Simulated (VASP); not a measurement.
# Si (relaxed from the layer:graphite structure): computed properties

The numbers are results of r2SCAN meta-GGA, VASP's PBE PAW potentials (set 64) (plane waves; VASP), not measurements.

| Property | Result |
|---|---|
| space group | P6/mmm (191) |
| cell | a = b = 3.879 Å, c = 15.721 Å, α = β = 90.00°, γ = 120.00° |
| band gap (over mesh and band path) | none (metal, semimetal or under 0.01 eV) |

```xyz
2
Lattice="3.8791 0.0000 0.0000 -1.9395 3.3594 0.0000 0.0000 0.0000 15.7214" Properties=species:S:1:pos:R:3 pbc="T T T"
Si     0.0000     0.0000     7.8607
Si     1.9395     1.1198     7.8607
```

The cell holds vacuum, so volume and density refer to the whole cell. The cell holds a wide vacuum, so values per volume refer to the whole cell.

The cell is a single flat honeycomb sheet (planar silicene) with vacuum, built from a generated structure. Symmetry kept the sheet flat in the relaxation; free-standing silicene lowers its energy by buckling, so this is not its ground-state structure. The length c only reflects the vacuum and is no property of the sheet.
